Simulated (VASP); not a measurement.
# LiAuF3 (Pm-3m) in VASP: notebook

LiAuF3 is run at these levels: PBEsol+D4; tasks: single point, relaxation of cell and atoms.

Everything below comes from runs of VASP 6.6.1. Logs are shortened: lines on timing, memory, paths and dates and some standing lists are left out, and cuts for length are marked.

### Step 1. The cell of the first run

It takes space group Pm-3m (No. 221, cubic). Conventional cell: a = 4.339 Å, b = 4.339 Å, c = 4.339 Å, α = 90.00°, β = 90.00°, γ = 90.00°. Li (site symmetry m-3m) has 12 F at 3.07 Å and 8 Au at 3.76 Å within 4.0 Å. Within 2.9 Å of Au (site symmetry m-3m) lie 6 F at 2.17 Å. Within 2.9 Å of F (site symmetry 4/mmm) lie 2 Au at 2.17 Å.

### Step 2. Single point, PBEsol+D4

Contents of INCAR:

```
SYSTEM = LiAuF3
PREC     = Accurate       ! precision mode
ENCUT    = 520            ! plane-wave cutoff, eV
EDIFF    = 1E-6           ! SCF threshold, eV
ISMEAR   = 1              ! smearing method
SIGMA    = 0.1            ! smearing width, eV
LREAL    = .FALSE.        ! projectors in reciprocal space
LASPH    = .TRUE.         ! aspherical terms in the spheres
NELM     = 60             ! most SCF steps
ALGO     = Normal         ! electronic algorithm
ISIF     = 2              ! what is computed and relaxed
LWAVE    = .FALSE.        ! write WAVECAR
LCHARG   = .FALSE.        ! write CHGCAR
GGA      = PS             ! functional
IVDW     = 13             ! dispersion correction
NBANDS   = 26             ! bands
```

Contents of KPOINTS:

```
regular mesh
0
G
  4 4 4
  0 0 0
```

Contents of POSCAR:

```
LiAuF3
1.0
    4.3386901884      0.0000000000      0.0000000000
    0.0000000000      4.3386901884      0.0000000000
    0.0000000000      0.0000000000      4.3386901884
Li Au F
1 1 3
Direct
    0.0000000000      0.0000000000      0.0000000000
    0.5000000000      0.5000000000      0.5000000000
    0.5000000000      0.5000000000      0.0000000000
    0.0000000000      0.5000000000      0.5000000000
    0.5000000000      0.0000000000      0.5000000000
```

Potentials or basis: VASP PAW PBE potentials, release 64 (Li_sv, Au, F).

Run with:

```bash
$ cat potpaw_PBE.64/Li_sv/POTCAR potpaw_PBE.64/Au/POTCAR potpaw_PBE.64/F/POTCAR > POTCAR
$ mpirun -np 1 vasp_std > vasp.out
```

OUTCAR:

```text
SYSTEM = LiAuF3
   PREC = Accurate
   ENCUT = 520
   EDIFF = 1E-6
   ISMEAR = 1
   LREAL = .FALSE.
   LASPH = .TRUE.
   NELM = 60
   ISIF = 2
   GGA = PS
   IVDW = 13

 ion  position               nearest neighbor table
   1  0.000  0.000  0.000-
   2  0.500  0.500  0.500-   3 2.17   4 2.17   5 2.17   3 2.17   5 2.17   4 2.17
   3  0.500  0.500  0.000-   2 2.17   2 2.17
   4  0.000  0.500  0.500-   2 2.17   2 2.17
   5  0.500  0.000  0.500-   2 2.17   2 2.17

  LATTYP: Found a simple cubic cell.
 ALAT       =     4.3386901884

  Lattice vectors:

 A1 = (   4.3386901884,   0.0000000000,   0.0000000000)
 A2 = (   0.0000000000,   4.3386901884,   0.0000000000)
 A3 = (   0.0000000000,   0.0000000000,   4.3386901884)

Analysis of symmetry for initial positions (statically):
=====================================================================
 Subroutine PRICEL returns:
 Original cell was already a primitive cell.

 Routine SETGRP: Setting up the symmetry group for a
 simple cubic supercell.

 Subroutine GETGRP returns: Found 48 space group operations
 (whereof 48 operations were pure point group operations)
 out of a pool of 48 trial point group operations.

The static configuration has the point symmetry O_h .

Analysis of symmetry for dynamics (positions and initial velocities):
=====================================================================
 Subroutine PRICEL returns:
 Original cell was already a primitive cell.

 Routine SETGRP: Setting up the symmetry group for a
 simple cubic supercell.

 Subroutine GETGRP returns: Found 48 space group operations
 (whereof 48 operations were pure point group operations)
 out of a pool of 48 trial point group operations.

The dynamic configuration has the point symmetry O_h .

 Subroutine INISYM returns: Found 48 space group operations
 (whereof 48 operations are pure point group operations),
 and found     1 'primitive' translations

----------------------------------------------------------------------------------------

                                     Primitive cell

  volume of cell :      81.6725

  direct lattice vectors                    reciprocal lattice vectors
     4.338690188  0.000000000  0.000000000     0.230484307  0.000000000  0.000000000
     0.000000000  4.338690188  0.000000000     0.000000000  0.230484307  0.000000000
     0.000000000  0.000000000  4.338690188     0.000000000  0.000000000  0.230484307

  length of vectors
     4.338690188  4.338690188  4.338690188     0.230484307  0.230484307  0.230484307
[... 74 lines left out ...]
   EDIFFG = 0.1E-04   stopping-criterion for IOM
   NSW    =      0    number of steps for IOM
   IBRION =     -1    ionic relax: 0-MD 1-quasi-New 2-CG
   NFREE  =      0    steps in history (QN), initial steepest desc. (CG)
   ISIF   =      2    stress and relaxation
   ISYM   =      2    0-nonsym 1-usesym 2-fastsym
   POTIM  = 0.5000    time-step for ionic-motion
   TEBEG  =    0.0;   TEEND  =   0.0 temperature during run
   PSTRESS=    0.0 pullay stress
   NELECT =      35.0000    total number of electrons
   NUPDOWN=      -1.0000    fix difference up-down
   EMIN   =  10.00;   EMAX   =-10.00  energy-range for DOS
   EFERMI =   0.00;   METHOD = LEGACY
   ISMEAR =     1;   SIGMA  =   0.10  broadening in eV -4-tet -1-fermi 0-gaus
   EFERMI_NEDOS =   21; number of points for ismear=-14 and -15
   IALGO  =     38    algorithm
   IMIX   =      4    mixing-type and parameters
     AMIX     =   0.40;   BMIX     =  1.00
     AMIX_MAG =   1.60;   BMIX_MAG =  1.00
  volume/ion in A,a.u.               =      16.33       110.23
  Fermi-wavevector in a.u.,A,eV,Ry     =   1.234257  2.332407 20.726978  1.523390
  Thomas-Fermi vector in A             =   2.368954
   LORBIT       =      0    0 simple, 1 ext, 2 COOP (PROOUT), +10 PAW based schemes
   GGA     = PS    functional components
   LHFCALC =     F    Hartree Fock is set to
   AEXX    =    0.0000 exact exchange contribution
   IVDW    =    13    specifies the selected vdW correction
   LEPSILON=     F    determine dielectric tensor
   LRPA    =     F    only Hartree local field effects (RPA)
 non-spin polarized calculation
 Methfessel and Paxton  Order N= 1 SIGMA  =   0.10
  energy-cutoff  :      520.00
  volume of cell :       81.67
 maximum number of plane-waves:      2272
   NGX = 17   NGY = 17   NGZ = 17

 number of electron      34.9999962 magnetization

 Free energy of the ion-electron system (eV)
  ---------------------------------------------------
  ext. energy  EPLUGINS =         0.00000000
  ---------------------------------------------------
  free energy    TOTEN  =       -18.05326144 eV

  energy without entropy =      -18.04980001  energy(sigma->0) =      -18.05210763

 E-fermi :   1.6649     XC(G=0):  -8.4366

 val. band max:        1.4470871712   @ k =   0.5000   0.5000   0.2500
 cond. band min:       1.6959575072   @ k =   0.5000   0.2500   0.0000
 fundamental gap:      0.2488703360
 Fermi energy:         1.6648724270

 k-point     1 :       0.0000    0.0000    0.0000
  band No.  band energies     occupation
      1     -45.9613      2.00000
      2     -21.7637      2.00000
      3     -21.4262      2.00000
      4     -21.4262      2.00000
      5      -4.2485      2.00000
      6      -4.2485      2.00000
[... 279 lines left out ...]
     25       9.0267      0.00000
     26       9.0267      0.00000

------------------------ aborting loop because EDIFF is reached ----------------------------------------

  DFT-D4 for vdW energy calculation

  Edisp (eV):   -0.73106

  FORCE on cell =-STRESS in cart. coord.  units (eV):
  Direction    XX          YY          ZZ          XY          YZ          ZX
  --------------------------------------------------------------------------------------
  -------------------------------------------------------------------------------------
  Total       0.03632     0.03632     0.03632     0.00000    -0.00000    -0.00000
  in kB       0.71255     0.71255     0.71255     0.00000    -0.00000    -0.00000
  external pressure =        0.71 kB  Pullay stress =        0.00 kB

 VOLUME and BASIS-vectors are now :
 -----------------------------------------------------------------------------
  energy-cutoff  :      520.00
  volume of cell :       81.67
      direct lattice vectors                 reciprocal lattice vectors
     4.338690188  0.000000000  0.000000000     0.230484307  0.000000000  0.000000000
     0.000000000  4.338690188  0.000000000     0.000000000  0.230484307  0.000000000
     0.000000000  0.000000000  4.338690188     0.000000000  0.000000000  0.230484307

 POSITION                                       TOTAL-FORCE (eV/Angst)
 -----------------------------------------------------------------------------------
      0.00000      0.00000      0.00000         0.000000      0.000000      0.000000
      2.16935      2.16935      2.16935         0.000000      0.000000      0.000000
      2.16935      2.16935      0.00000         0.000000      0.000000      0.000000
      0.00000      2.16935      2.16935         0.000000      0.000000      0.000000
      2.16935      0.00000      2.16935         0.000000      0.000000      0.000000
 -----------------------------------------------------------------------------------
    total drift:                                0.000000     -0.000000     -0.000000

  FREE ENERGIE OF THE ION-ELECTRON SYSTEM (eV)
  ---------------------------------------------------
  free  energy   TOTEN  =       -18.7843248512 eV

  energy  without entropy=      -18.7808634255  energy(sigma->0) =      -18.78317104
```

OSZICAR:

```text
N       E                     dE             d eps       ncg     rms          rms(c)
DAV:   1     0.229235267096E+03    0.22924E+03   -0.17372E+04   520   0.127E+03
DAV:   2    -0.626041855278E+01   -0.23550E+03   -0.22439E+03   650   0.292E+02
DAV:   3    -0.199432251086E+02   -0.13683E+02   -0.13584E+02   576   0.710E+01
DAV:   4    -0.204784706881E+02   -0.53525E+00   -0.53335E+00   832   0.105E+01
DAV:   5    -0.204853107255E+02   -0.68400E-02   -0.68399E-02   560   0.106E+00    0.169E+01
DAV:   6    -0.181755458173E+02    0.23098E+01   -0.86627E+00   534   0.247E+01    0.139E+01
DAV:   7    -0.180780483331E+02    0.97497E-01   -0.54248E-01   592   0.677E+00    0.915E+00
DAV:   8    -0.180594410653E+02    0.18607E-01   -0.14930E-01   542   0.337E+00    0.188E+00
DAV:   9    -0.180521006876E+02    0.73404E-02   -0.22635E-02   660   0.116E+00    0.213E-01
DAV:  10    -0.180526587358E+02   -0.55805E-03   -0.14910E-03   646   0.280E-01    0.122E-01
DAV:  11    -0.180532525682E+02   -0.59383E-03   -0.88003E-04   524   0.213E-01    0.186E-02
DAV:  12    -0.180532609316E+02   -0.83634E-05   -0.54530E-05   646   0.603E-02    0.195E-02
DAV:  13    -0.180532614373E+02   -0.50568E-06   -0.97517E-06   632   0.217E-02
   1 F= -.18784325E+02 E0= -.18783171E+02  d E =-.346143E-02
```

It took 24 s on 1 thread of Intel Xeon 8259CL, shared host; peak memory 0.18 GiB.

What came out:

| Quantity | Value |
| --- | --- |
| Free energy | -18.7843 eV |
| Band gap on the k mesh | zero (an odd number of electrons rules out a gap without spin polarisation) |
| Dispersion energy per atom | -0.146 eV |

Caveat: the k points lie up to 0.36 Å⁻¹ apart, too coarse for converged energies and pressures of a metal; the cutoff is under 1.25 times the usual one of these potentials, so pressure, stress and relaxed cells hold a basis-set (Pulay) error; the PAW data sets were made with another functional, which shifts forces and pressure a little; spin-orbit coupling is left out, which moves the levels of the heavy elements; an odd number of electrons without spin polarisation forces a metal; a magnetic or distorted state may lie lower.

### Step 3. Single point, PBEsol+D4

This run uses another cell than the first one, of 16.66 Å³/atom.

Contents of INCAR:

```
ALGO = Normal
EDIFF = 1E-6
ENCUT = 520
GGA = PS
ISIF = 2
ISMEAR = 1
IVDW = 13
LASPH = True
LCHARG = False
LREAL = False
LWAVE = False
NBANDS = 26
NELM = 100
PREC = Accurate
SIGMA = 0.1
```

Contents of KPOINTS:

```
k-points
0
Gamma
  4 4 4
```

POSCAR: that of step 2 with these lines changed.

```diff
@@ -2,5 +2,5 @@
 1.0
-    4.3386901884      0.0000000000      0.0000000000
-    0.0000000000      4.3386901884      0.0000000000
-    0.0000000000      0.0000000000      4.3386901884
+    4.3674240734      0.0000000000      0.0000000000
+    0.0000000000      4.3674240734      0.0000000000
+    0.0000000000      0.0000000000      4.3674240734
 Li Au F
```

Potentials or basis: VASP PAW PBE potentials, release 64 (Li_sv, Au, F).

Run with:

```bash
$ cat potpaw_PBE.64/Li_sv/POTCAR potpaw_PBE.64/Au/POTCAR potpaw_PBE.64/F/POTCAR > POTCAR
$ mpirun -np 1 vasp_std > vasp.out
```

Run time: 27 s. Hardware: 1 thread of Intel Xeon 8259CL, shared host; peak memory 0.18 GiB.

Results (log left out):

| Property | Result |
| --- | --- |
| Free energy | -18.7807 eV |
| Band gap on the k mesh | zero (an odd number of electrons rules out a gap without spin polarisation) |
| Dispersion energy per atom | -0.144 eV |

Levels at points of the mesh, in eV from the Fermi level:
```
           k point  band 14  band 15  band 16  band 17  band 18  band 19  band 20  band 21
(0.00, 0.00, 0.00)    -3.14    -3.14    -3.14    -2.40    -2.40     0.22     4.87     7.53
(0.50, 0.00, 0.00)    -3.13    -2.39    -2.05    -2.05    -1.09     3.06     3.73     6.53
(0.50, 0.50, 0.00)    -2.05    -2.05    -1.82    -1.64     0.98     4.89     4.89     5.08
(0.50, 0.50, 0.50)    -1.64    -1.64    -1.64     0.98     0.98     5.13     6.40     6.41
```

Caveat: the cutoff is under 1.25 times the usual one of these potentials, so pressure, stress and relaxed cells hold a basis-set (Pulay) error; the PAW data sets were made with another functional, which shifts forces and pressure a little; spin-orbit coupling is left out, which moves the levels of the heavy elements; an odd number of electrons without spin polarisation forces a metal; a magnetic or distorted state may lie lower.

(Part 1 of 2 ends here.)

The gap in the log of VASP goes by the Fermi energy; the results here count the filled bands.